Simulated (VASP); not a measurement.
Input for VASP

POSCAR:
```
Ir
1
    0.0000000000     1.9584000000     1.9584000000
    1.9584000000     0.0000000000     1.9584000000
    1.9584000000     1.9584000000     0.0000000000
Ir
1
Direct
  0.0000000000   0.0000000000   0.0000000000
```

**INCAR**
```
SYSTEM = Ir
PREC = Accurate
ENCUT = 400
EDIFF = 1E-6
NELM = 100
ALGO = Normal
LREAL = .FALSE.
LASPH = .TRUE.
ISMEAR = 1
SIGMA = 0.1
LMAXMIX = 6
LWAVE = .FALSE.
LCHARG = .FALSE.
ISIF = 2
METAGGA = R2SCAN
LEPSILON = .TRUE.
```

**KPOINTS**
```
Automatic mesh
0
Gamma
12 12 12
0 0 0
```

POTCAR, in this order: Ir (PBE.64 set). Program: vasp_std.

Task: What happens when VASP runs on this input?

Result: There is a fault: LEPSILON was set with a meta-GGA. VASP stops with an error: You have switched on METAGGA and linear-response routines. This combination is currently not supported. If you have selected LEPSILON=.TRUE., you can try using LCALCEPS=.TRUE. instead. In all other cases, VASP will stop. SOOO sorry... ----> I REFUSE TO CONTINUE WITH THIS SICK JOB ... BYE!!! <----

**standard output**
```
 POSCAR found type information on POSCAR Ir
 POSCAR found :  1 types and       1 ions
 Reading from existing POTCAR
 Reading from existing POTCAR

 -----------------------------------------------------------------------------
|                                                                             |
|               ----> ADVICE to this user running VASP <----                  |
|                                                                             |
|     You enforced a specific xc type in the INCAR file but a different       |
|     type was found in the POTCAR file.                                      |
|     I HOPE YOU KNOW WHAT YOU ARE DOING!                                     |
|                                                                             |
 -----------------------------------------------------------------------------

 LDA part: xc-table for (None), standard interpolation
 POSCAR, INCAR and KPOINTS ok, starting setup
 WAVECAR not read
 entering main loop
       N       E                     dE             d eps       ncg     rms          rms(c)
DAV:   1    -0.133105448960E+02   -0.13311E+02   -0.38509E+03  1264   0.828E+02
DAV:   2    -0.542756373391E+02   -0.40965E+02   -0.38718E+02  1160   0.184E+02
DAV:   3    -0.548073793720E+02   -0.53174E+00   -0.53153E+00  1632   0.285E+01
DAV:   4    -0.548109921566E+02   -0.36128E-02   -0.36127E-02  1560   0.171E+00
DAV:   5    -0.548110098112E+02   -0.17655E-04   -0.17654E-04  1648   0.713E-02    0.134E+01
DAV:   6    -0.523546295739E+02    0.24564E+01   -0.23349E+00  1360   0.211E+01    0.488E+00
DAV:   7    -0.523466836545E+02    0.79459E-02   -0.49966E-02  1288   0.326E+00    0.231E+00
DAV:   8    -0.523442227497E+02    0.24609E-02   -0.23534E-02  1328   0.210E+00    0.732E-01
DAV:   9    -0.523423978523E+02    0.18249E-02   -0.65096E-03  1288   0.112E+00    0.916E-02
DAV:  10    -0.523424128432E+02   -0.14991E-04   -0.31646E-05  1352   0.662E-02    0.598E-02
DAV:  11    -0.523424109986E+02    0.18445E-05   -0.18888E-05  1264   0.494E-02    0.653E-03
DAV:  12    -0.523424103481E+02    0.65057E-06   -0.34649E-06  1328   0.275E-02
   1 F= -.52342410E+02 E0= -.52342669E+02  d E =0.774546E-03

 -----------------------------------------------------------------------------
|                                                                             |
|     EEEEEEE  RRRRRR   RRRRRR   OOOOOOO  RRRRRR      ###     ###     ###     |
|     E        R     R  R     R  O     O  R     R     ###     ###     ###     |
|     E        R     R  R     R  O     O  R     R     ###     ###     ###     |
|     EEEEE    RRRRRR   RRRRRR   O     O  RRRRRR       #       #       #      |
|     E        R   R    R   R    O     O  R   R                               |
|     E        R    R   R    R   O     O  R    R      ###     ###     ###     |
|     EEEEEEE  R     R  R     R  OOOOOOO  R     R     ###     ###     ###     |
|                                                                             |
|     You have switched on METAGGA and linear-response routines. This         |
|     combination is currently not supported. If you have selected            |
|     LEPSILON=.TRUE., you can try using LCALCEPS=.TRUE. instead. In all      |
|     other cases, VASP will stop. SOOO sorry...                              |
|                                                                             |
|       ---->  I REFUSE TO CONTINUE WITH THIS SICK JOB ... BYE!!! <----       |
|                                                                             |
 -----------------------------------------------------------------------------
```

To mend it, leave out LEPSILON: Ir is a metal, for which neither LEPSILON nor finite fields (LCALCEPS) give a meaningful static dielectric tensor. For an insulator, use a GGA with LEPSILON, or LCALCEPS with the meta-GGA. The plain static run on this cell (PBE GGA, plane waves, VASP's PBE PAW potentials (set 64)) converges, and its OSZICAR ends with
```
   1 F= -.88480181E+01 E0= -.88482969E+01  d E =0.836429E-03
```

The compound is Ir in the fcc structure. The cell was not relaxed at this level.
